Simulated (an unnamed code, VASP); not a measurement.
# Cross-check of SnH2 between VASP and the unnamed code

One calculation is typed for both programs; each brings its own data sets. How far apart do they land? The cell is generated by rule, not measured, and may not be a known phase. The cell is taken from a series of runs on this material, whose earlier steps may have relaxed, scaled, displaced or heated it; both programs get it as it stands.

Program: the unnamed code. Level of theory: plane waves, with VASP 6.6.1 beside it; PBEsol. Results are calculated unless marked as measured.

The structure was built from a prototype and need not be the compound's stable phase.

**1. The starting structure**

The structure is trigonal, space group P-3 (No. 147). Conventional cell: a = 6.229 Å, b = 6.229 Å, c = 3.141 Å, α = 90.00°, β = 90.00°, γ = 120.00°. Nearest to Sn lie 3 H at 2.01 Å. Nearest to Sn lie 6 H at 2.20 Å. Nearest to H lie 2 Sn at 2.01 to 2.20 Å. Farther neighbours are not listed.

As a file:

```xyz
9
Lattice="0.0000 0.0000 3.1407 5.3948 3.1147 0.0000 0.0000 6.2294 0.0000" Properties=species:S:1:pos:R:3 pbc="T T T"
Sn    1.7983    3.1147    0.0004
Sn    3.5966    6.2294    3.1403
Sn    5.3948    3.1147    3.1406
H     0.2200    2.0773    0.6878
H     1.6890    5.0002    0.6878
H     3.4858    2.2666    0.6878
H     1.9076    7.0767    2.4528
H     3.7073    4.3431    2.4528
H     5.1748    7.2685    2.4528
```

**2. VASP: single point, PBEsol, pair 1**

With cell and atoms fixed, the geometry can't cause a difference; cores, projectors, grids and the points listed under the comparison can.

Lines of VASP's logs that name or quote its potential files are left out.

INCAR reads:

```
SYSTEM = SnH2
PREC = Accurate
ENCUT = 500
EDIFF = 1E-06
NELM = 120
ISMEAR = 1
SIGMA = 0.2
LREAL = .FALSE.
ALGO = Normal
GGA = PS
NBANDS = 33
LORBIT = 11
LWAVE = .FALSE.
LCHARG = .FALSE.
ISIF = 2
LASPH = .TRUE.
GGA_COMPAT = .FALSE.
KPAR = 2
```

POSCAR reads:

```
SnH2
1.0
    0.0000000000      0.0000000000      3.1406510309
    5.3948338414      3.1147087706      0.0000000000
    0.0000000000      6.2294175411      0.0000000000
Sn H
3 6
Direct
    0.0001197321      0.3333333258      0.3333333409
    0.9998807817      0.6666666591      0.6666666742
    0.9999994862      0.9999999925      0.0000000076
    0.2190136770      0.0407792826      0.3130752221
    0.2190136770      0.3130752070      0.6461455029
    0.2190136770      0.6461454878      0.0407792977
    0.7809863230      0.3535921858      0.9592207142
    0.7809863230      0.6871870925      0.3535922009
    0.7809863230      0.9592206991      0.6871871076
```

KPOINTS reads:

```
Automatic mesh
0
Gamma
12 9 9
0 0 0
```

The projector-augmented-wave data sets are Sn_d and H (PBE family, release 64).

Started as:

```
> mpirun -np 2 vasp_std
```

Numbers of over 12 decimals in the logs are rounded to 6 here.

The log of the run:

```text
[banner, memory and clock lines left out]
running    2 mpi-ranks, on    1 nodes
 distrk:  each k-point on    1 cores,    2 groups
 distr:  one band on    1 cores,    1 groups

 POSCAR found type information on POSCAR SnH
 POSCAR found :  2 types and       9 ions
|                                                                             |
|               ----> ADVICE to this user running VASP <----                  |
|                                                                             |
|     You enforced a specific xc type in the INCAR file but a different       |
|     [... a line on the potential file left out ...]
|     I HOPE YOU KNOW WHAT YOU ARE DOING!                                     |
|                                                                             |

 LDA part: xc-table for (Slater+PW92), standard interpolation
 POSCAR, INCAR and KPOINTS ok, starting setup
 FFT: planning ... GRIDC
 FFT: planning ... GRID_SOFT
 FFT: planning ... GRID
 WAVECAR not read
 entering main loop
       N       E                     dE             d eps       ncg     rms          rms(c)
DAV:   1     0.424658081059E+03    0.42466E+03   -0.22664E+04 11962   0.205E+03
DAV:   2     0.281253249236E+02   -0.39653E+03   -0.38330E+03 11574   0.516E+02
DAV:   3    -0.272436810019E+02   -0.55369E+02   -0.54063E+02 13729   0.170E+02
DAV:   4    -0.297165212957E+02   -0.24728E+01   -0.24571E+01 13192   0.387E+01
DAV:   5    -0.297990807191E+02   -0.82559E-01   -0.82535E-01 16899   0.702E+00    0.608E+00
DAV:   6    -0.289615574354E+02    0.83752E+00   -0.62813E-01 15318   0.767E+00    0.302E+00
DAV:   7    -0.287925792506E+02    0.16898E+00   -0.72057E-01 14957   0.501E+00    0.612E-01
DAV:   8    -0.287933856054E+02   -0.80635E-03   -0.94055E-02 13318   0.298E+00    0.276E-01
DAV:   9    -0.287923755833E+02    0.10100E-02   -0.66099E-03 14848   0.105E+00    0.112E-01
DAV:  10    -0.287923610140E+02    0.14569E-04   -0.12843E-03 14705   0.322E-01    0.412E-02
DAV:  11    -0.287923802470E+02   -0.19233E-04   -0.30124E-04 15680   0.134E-01    0.208E-02
DAV:  12    -0.287923658940E+02    0.14353E-04   -0.33828E-05 14131   0.496E-02    0.306E-03
DAV:  13    -0.287923661589E+02   -0.26492E-06   -0.62458E-06 11079   0.139E-02
   1 F= -.28792366E+02 E0= -.28792393E+02  d E =0.799570E-04
```

From OUTCAR (step 2):

```text
ion  position               nearest neighbor table
   1  0.000  0.333  0.333-   5 2.01   6 2.01   4 2.01   3 3.60   3 3.60   3 3.60   2 3.60   2 3.60
                             2 3.60
   2  1.000  0.667  0.667-   8 2.01   7 2.01   9 2.01   3 3.60   3 3.60   3 3.60   1 3.60   1 3.60
                             1 3.60
   3  1.000  1.000  0.000-   7 2.20   8 2.20   9 2.20   4 2.20   5 2.20   6 2.20   2 3.60   2 3.60
                             1 3.60   1 3.60   1 3.60   2 3.60
   4  0.219  0.041  0.313-   1 2.01   3 2.20
   5  0.219  0.313  0.646-   1 2.01   3 2.20
   6  0.219  0.646  0.041-   1 2.01   3 2.20
   7  0.781  0.354  0.959-   2 2.01   3 2.20
   8  0.781  0.687  0.354-   2 2.01   3 2.20
   9  0.781  0.959  0.687-   2 2.01   3 2.20

  LATTYP: Found a hexagonal cell.
 ALAT       =     6.2294175411
 C/A-ratio  =     0.5041644761

 Subroutine GETGRP returns: Found  3 space group operations
 (whereof  3 operations were pure point group operations)

The static configuration has the point symmetry C_3 .

 Found    175 irreducible k-points:

   k-points           NKPTS =    175   k-points in BZ     NKDIM =    175   number of bands    NBANDS=     33

   dimension x,y,z NGX =    24 NGY =   48 NGZ =   48
   dimension x,y,z NGXF=    48 NGYF=   96 NGZF=   96

   ENCUT  =  500.0 eV  36.75 Ry    6.06 a.u.   5.73 11.36 11.36*2*pi/ulx,y,z

   NELECT =      48.0000    total number of electrons

 k-points in reciprocal lattice and weights: Automatic mesh
   0.00000000  0.00000000  0.00000000       0.001
   0.08333333  0.00000000  0.00000000       0.002
   0.16666667  0.00000000  0.00000000       0.002
   0.25000000  0.00000000  0.00000000       0.002
   0.33333333  0.00000000  0.00000000       0.002
   0.41666667  0.00000000  0.00000000       0.002
   0.50000000  0.00000000  0.00000000       0.001
   0.00000000  0.11111111  0.00000000       0.006
   0.08333333  0.11111111  0.00000000       0.006
[...]
0.41666667  0.33333333 -0.33333333       0.002
   0.50000000 -0.33333333  0.33333333       0.002

 average (electrostatic) potential at core
       1-100.6369       2-100.6379       3-100.7375       4 -29.9686       5 -29.9686
       6 -29.9686       7 -29.9686       8 -29.9686       9 -29.9686

 E-fermi :   6.0918

 k-point     1 :       0.0000    0.0000    0.0000
  band No.  band energies     occupation
    ...
     19       0.2083      2.00000
     20       0.2083      2.00000
     21       0.2620      2.00000
     22       0.2620      2.00000
     23       5.5824      2.00187
     24       9.6546     -0.00000
     25       9.7055     -0.00000
     26       9.7055     -0.00000
     27      12.1858      0.00000
     28      12.1858      0.00000
    ...

 k-point     2 :       0.0833    0.0000    0.0000
  band No.  band energies     occupation
    ...
     19       0.2904      2.00000
     20       0.2904      2.00000
     21       0.3440      2.00000
     22       0.3440      2.00000
     23       5.3216      2.00000
     24       9.6465     -0.00000
     25       9.7986     -0.00000
     26       9.7986     -0.00000
     27      11.3366      0.00000
     28      11.9527      0.00000
    ...

 k-point     3 :       0.1667    0.0000    0.0000
  band No.  band energies     occupation
    ...
     19       0.5279      2.00000
     20       0.5279      2.00000
     21       0.5807      2.00000
     22       0.5808      2.00000
     23       4.5219      2.00000
     24       9.4397     -0.00000
     25      10.0286     -0.00000
     26      10.0286     -0.00000
     27      10.4271      0.00000
     28      10.6501      0.00000
    ...

  Total        0.7347061      0.7347061      0.5412026     -0.0000000      0.0000000      0.0000000
  in kB       11.1526741     11.1526741      8.2153349     -0.0000002      0.0000000      0.0000000
  external PRESSURE =      10.1735610 kB  Pullay stress =       0.0000000 kB

  energy-cutoff  :      500.00
  volume of cell :      105.55
      direct lattice vectors                 reciprocal lattice vectors
     0.000000000  0.000000000  3.140651031     0.000000000  0.000000000  0.318405321
     5.394833841  3.114708771  0.000000000     0.185362521  0.000000000  0.000000000
     0.000000000  6.229417541  0.000000000    -0.092681260  0.160528652  0.000000000

 POSITION                                       TOTAL-FORCE (eV/Angst)
 -----------------------------------------------------------------------------------
      1.79828      3.11471      0.00038         0.000000      0.000000     -0.003665
      3.59656      6.22942      3.14028         0.000000      0.000000      0.003028
      5.39483      3.11471      3.14065         0.000000      0.000000     -0.000152
      0.22000      2.07729      0.68785         0.062328      0.006073     -0.003252
      1.68899      5.00025      0.68785        -0.025904     -0.057015     -0.003252
      3.48585      2.26659      0.68785        -0.036424      0.050941     -0.003252
      1.90757      7.07672      2.45281         0.036528     -0.051394      0.003515
      3.70726      4.34306      2.45281         0.026245      0.057331      0.003515
      5.17484      7.26847      2.45281        -0.062773     -0.005937      0.003515
 -----------------------------------------------------------------------------------
    total drift:                                0.000068     -0.000039     -0.000003

  FREE ENERGIE OF THE ION-ELECTRON SYSTEM (eV)
  ---------------------------------------------------
  free  energy   TOTEN  =       -28.7923661589 eV

  energy  without entropy=      -28.7924461159  energy(sigma->0) =      -28.79239281

 total charge
# of ion       s       p       d       tot
------------------------------------------
    1        1.257   0.930  10.035  12.221
    2        1.257   0.929  10.034  12.221
    3        1.283   0.858  10.025  12.166
    4        0.484   0.010   0.000   0.494
    5        0.484   0.010   0.000   0.494
    6        0.484   0.010   0.000   0.494
    7        0.484   0.010   0.000   0.494
    8        0.484   0.010   0.000   0.494
    9        0.484   0.010   0.000   0.494
--------------------------------------------------
tot          6.702   2.775  30.094  39.571

[... 3 further parts left out ...]
```

The run ends at a pressure of 1.02 GPa, with forces up to 0.063 eV/Å.

**3. The unnamed code: single point, PBEsol, pair 1**

The unnamed code runs on its default PAW (the set named soft_2) files.

The same cell, functional, mesh and smearing now go to the unnamed code, which takes its cutoff from its data sets.

input.yaml reads:

```yaml
crystal:
  lattice:
    - [0.0, 0.0, 3.1406510309]
    - [5.3948338414, 3.1147087706, 0.0]
    - [0.0, 6.2294175411, 0.0]
  atoms:
    - { symbol: Sn, position: [0.0001197321, 0.3333333258, 0.3333333409] }
    - { symbol: Sn, position: [-0.0001192183, 0.6666666742, 0.6666666591] }
    - { symbol: Sn, position: [-5.138e-07, 0.0, 1.0] }
    - { symbol: H, position: [0.219013869, 0.0407791936, 0.3130768786] }
    - { symbol: H, position: [0.2190136778, 0.3130751232, 0.6461454051] }
    - { symbol: H, position: [0.2190134842, 0.646147153, 1.0407792051] }
    - { symbol: H, position: [0.780986515, 0.3535920118, 0.9592207968] }
    - { symbol: H, position: [0.7809863238, 0.6871879283, 0.3535915435] }
    - { symbol: H, position: [0.7809861302, 0.9592207949, 0.6871861803] }
kpoints:
  mp_grid: { grid: [12, 9, 9] }
hamiltonian:
  xc: pbesol
scf:
  occupations: { method: methfessel_paxton, width: 0.2 }
output:
  forces: true
  stress: true
  eigenvalues: true
```

Started as:

```
> dft run input.yaml --threads 4 --pin off --max-ram 7168MiB --backend cpu --events-out ev --progress --plain --runs-dir out
```

The log of the run:

```text
Warning: the atoms were moved onto the symmetric positions of the space group found under crystal.symmetry.tolerance 1.0e-5 (fractional; no operation is sought that the atoms, as they stand in a round, miss by more than twice it, and no atom is moved by as much as it), and the run uses the moved positions. Before a round's move an operation carried an atom to 1.79e-5 Å from where it should land, the largest such dist [...]
Engine: dft, aarch64-unknown-linux-gnu
Pseudopotentials: kind: paw
Pseudopotential: Sn, paw, valence charge 14, recommended cutoff 420 eV (normal), Sn.paw
Pseudopotential: H, paw, valence charge 1, recommended cutoff 420 eV (normal), H.paw
Functional definition: PBEsol
  exchange = pbesol_x
  correlation = pbesol_c
Crystal: 9 atoms, lattice volume = 105.547 Å³
Basis set: ecut = 420 eV, 2075 PW (Γ), exchange–correlation on 48×90×90 points (8 copies of the dense FFT grid, shifted against one another)
Bands: 33, of which v1, the nominal top of the filled ones, is band 24 counted from 1 (23 counted from 0)
Symmetry: 3 space group operations
Space group: P3 (ITA 143), of the structure as read, at distance tolerance 4.7e-5 Å
k-points: 175 of 972 (time reversal used)
Non-local potential: Sn, projectors of the file, l = 0: 2, l = 1: 2, l = 2: 2, l = 3: 2
Non-local potential: H, projectors of the file, l = 0: 2, l = 1: 1
PAW form: soft (Blöchl's): semilocal exchange-correlation on the pseudo side does not see the compensation charge
PAW frozen core: Sn, regenerated for the run's functional, and the local potential with it (the file was generated under x = pbe(κ = 0.804, μ = 0.219515), c = pbe(β = 0.066725))
PAW one-centre angular grid: Sn, 590 points (default); XC on 64 Gauss nodes
PAW one-centre angular grid: H, 110 points (default); XC on 64 Gauss nodes
Initial density: superposition of atomic densities (neutral atoms: chi_scale 0, normalization atom), corrected by the library's trained network
Initial wavefunctions: pseudopotential atomic-orbital guess
Functional: x = pbesol(κ = 0.804, μ = 0.123457), c = pbesol(β = 0.046)
SCF iter   1: F=—  HF=-17939.494566 eV  |F-HF|=—  |Δ(HF+E_count)|=         —  Δρ=7.09e-3  dr2=4.50e-2  ethr=1.77e-3  ⟨swp⟩=7.6  Hψ=27161  notcnv=0
preconditioner: auto → Kerker (q_TF=auto, 2.393 Å⁻¹)  [metal: Δε(μ)=0.013 eV  Ē_g=19.349 eV  σ=0.200 eV  W_gap=0.06  n_scr=32 (ndim 8)  ℏωp=25.0 eV  f_vac=0.000  D(μ)=1.17/eV (n_scr^D=6)]
SCF iter   2: F=—  HF=-17939.479554 eV  |F-HF|=—  |Δ(HF+E_count)|=   1.50e-2  S|Δr|=    0.00e0  Δρ=3.75e-3  dr2=1.39e-2  ethr=9.37e-5  ⟨swp⟩=1.0  Hψ=7175  notcnv=0
SCF iter   3: F=—  HF=-17939.474714 eV  |F-HF|=—  |Δ(HF+E_count)|=   4.84e-3  S|Δr|=    0.00e0  Δρ=7.76e-4  dr2=4.46e-4  ethr=2.90e-5  ⟨swp⟩=2.4  Hψ=9363  notcnv=0
SCF iter   4: F=—  HF=-17939.474498 eV  |F-HF|=—  |Δ(HF+E_count)|=   2.16e-4  S|Δr|=    0.00e0  Δρ=2.81e-4  dr2=8.83e-5  ethr=9.29e-7  ⟨swp⟩=2.1  Hψ=9187  notcnv=0
SCF iter   5: F=—  HF=-17939.474494 eV  |F-HF|=—  |Δ(HF+E_count)|=   4.00e-6  S|Δr|=    0.00e0  Δρ=9.39e-5  dr2=7.03e-6  ethr=1.84e-7  ⟨swp⟩=2.0  Hψ=8931  notcnv=0
SCF iter   6: F=—  HF=-17939.474491 eV  |F-HF|=—  |Δ(HF+E_count)|=   3.28e-6  S|Δr|=    0.00e0  Δρ=2.96e-5  dr2=6.69e-7  ethr=1.46e-8  ⟨swp⟩=2.1  Hψ=9024  notcnv=0
SCF iter   7: F=-17939.474490 eV  HF=-17939.474490 eV  |F-HF|=4.93e-9  |Δ(HF+E_count)|=   2.91e-7  S|Δr|=    0.00e0  Δρ=2.88e-6  dr2=9.62e-9  ethr=2.08e-10  ⟨swp⟩=9.6  Hψ=29560  notcnv=0
SCF 1 converged in 7 iterations: F = -17939.474490 eV  dr2 = 9.62e-9
  greatest PAW one-centre occupation: 0.992 electrons in one spin orbital (limit 2), on the Sn atom at site 2 (counted from 0), in its partial waves of l = 2
SCF converged after 7 iterations
Stability not checked: this state was not tested for a lower state beside it, because cold or Methfessel-Paxton smearing, or corrected tetrahedra, fill the levels in a way that the test cannot read (fill_not_monotonic; see scf.lower_state_search)
Free energy (F): -17939.474490 eV
Harris-Foulkes:  -17939.474490 eV  (|F-HF|=4.93e-9)
Internal energy: -17939.474505 eV  (E = F + TS)
E sigma→0 (E₀):  -17939.474494 eV
Entropy (-TS):   0.000014 eV (0.002 meV/atom)
Fermi energy:    8.368849 eV
Step filling:    the computed levels leave a gap of 0.0017 eV = 0.0 smearing widths at the electron count; against every level under it full and every level over it empty, smearing changes F+E_penalty+E_count by -0.660 meV and its σ→0 estimate by -0.663 meV
--- Per-component energies (eV) ---
  E_band       = -328.376577
  E_kinetic    = 638.464052
  E_local      = -2884.775979  (includes V_loc(G=0)·N_el)
  E_nonlocal   = -83.852739
  E_hartree    = 1712.336926
  E_xc         = -1190.788789
  E_vxc        = -359.641662  (∫ρ·V_xc dr)
  E_paw        = -12195.535510  (= ΣΔE_a)
  E_vpaw       = -1063.237963  (= ΣTr[D̂ρ^β])
  E_aug_tail   = -0.006420  (compensation charges beyond the density's cutoff)
  E_ewald      = -3936.170564
  E_core_change = 0.854519  (= ΣΔE_core)
  E_smearing   = 0.000014  (= −TS)
  E_closure    = -0.000000  (closes the sum)
  Σ components = -17939.474490   (vs F -17939.474490, Δ=0.00e0)
--- Forces (eV/Å), atoms counted from 1 ---
  atom   1  Sn    -0.00000000     0.00000000    -0.00416276
  atom   2  Sn    -0.00000000     0.00000000     0.00352143
  atom   3  Sn     0.00000000    -0.00000000    -0.00014054
  atom   4  H      0.06381307     0.00775411    -0.00474543
  atom   5  H     -0.02519128    -0.05914079    -0.00474543
  atom   6  H     -0.03862179     0.05138668    -0.00474543
  atom   7  H      0.03871567    -0.05183829     0.00500603
  atom   8  H      0.02553544     0.05944790     0.00500603
  atom   9  H     -0.06425112    -0.00760961     0.00500603
  max |Σ_I F_I| component: 6.43e-8 eV/Å
--- Stress (GPa, compression-positive) ---
        1.244565      -0.000000      -0.000000
        0.000000       1.244565       0.000000
       -0.000000      -0.000000       0.964421
  P = ⅓ Tr σ = 1.1512 GPa (11.512 kbar)
--- Band table (eV; the first three rows and the last of 175) ---
  k-point 0: bands = [... 20 lower, 2.5382, 2.5382, 7.8568, 11.9277, 11.9846, 11.9846, 14.4604, 14.4604, ... 5 higher]
  k-point 1: bands = [... 20 lower, 3.1347, 3.4360, 7.8247, 10.5583, 11.7445, 12.9675, 14.0624, 14.2622, ... 5 higher]
  k-point 2: bands = [... 20 lower, 3.8419, 4.6418, 7.6965, 9.1163, 11.2117, 12.8977, 13.0506, 14.3155, ... 5 higher]
  k-point 174: bands = [... 20 lower, 3.8228, 6.5078, 6.5089, 6.6771, 8.6763, 9.1427, 9.1464, 12.1855, ... 5 higher]
```

Wall time 11 s (4 threads of Arm Neoverse V2, shared host); peak memory 0.71 GiB.

The run ends at a pressure of 1.15 GPa, with forces up to 0.065 eV/Å.

**4. Differences**

Known differences besides the potentials themselves: the cutoff is 420 eV in the unnamed code and 500 eV in VASP; the unnamed code makes its cores anew for this functional, VASP keeps those of its PBE data sets. Total energies have different zeros and are not compared.

Both answers:

| quantity | unnamed code | VASP | difference |
| --- | --- | --- | --- |
| pressure (GPa) | 1.15 | 1.02 | +0.13 |

Forces (eV/Å; atoms numbered as in POSCAR):

| atom | unnamed code x, y, z | VASP x, y, z |
| --- | --- | --- |
| Sn1 | 0.000, 0.000, -0.004 | 0.000, 0.000, -0.004 |
| Sn2 | 0.000, 0.000, 0.004 | 0.000, 0.000, 0.003 |
| Sn3 | 0.000, 0.000, 0.000 | 0.000, 0.000, 0.000 |
| H4 | 0.064, 0.008, -0.005 | 0.062, 0.006, -0.003 |
| H5 | -0.025, -0.059, -0.005 | -0.026, -0.057, -0.003 |
| H6 | -0.039, 0.051, -0.005 | -0.036, 0.051, -0.003 |
| H7 | 0.039, -0.052, 0.005 | 0.037, -0.051, 0.004 |
| H8 | 0.026, 0.059, 0.005 | 0.026, 0.057, 0.004 |
| H9 | -0.064, -0.008, 0.005 | -0.063, -0.006, 0.004 |

The forces differ by 1.3 meV/Å r.m.s., which is 4.3 % of the r.m.s. force of 0.030 eV/Å (both taken over all components).

(Continued in part 2 of 2.)

[Lines on the potential files, build, host, timing and source positions are cut from VASP's logs without a mark.]

[Logs are printed without paths, hosts, clocks, repeated set-up lines and the standing remarks that a program may print on its own settings, such as how far it seeks lower states.]

[Hosts, paths, dates, database ids (printed as entryN), source tags and the programs' standing remarks are cut or masked in the printed files.]

[VASP runs that did not converge can be left out without a line of their own.]
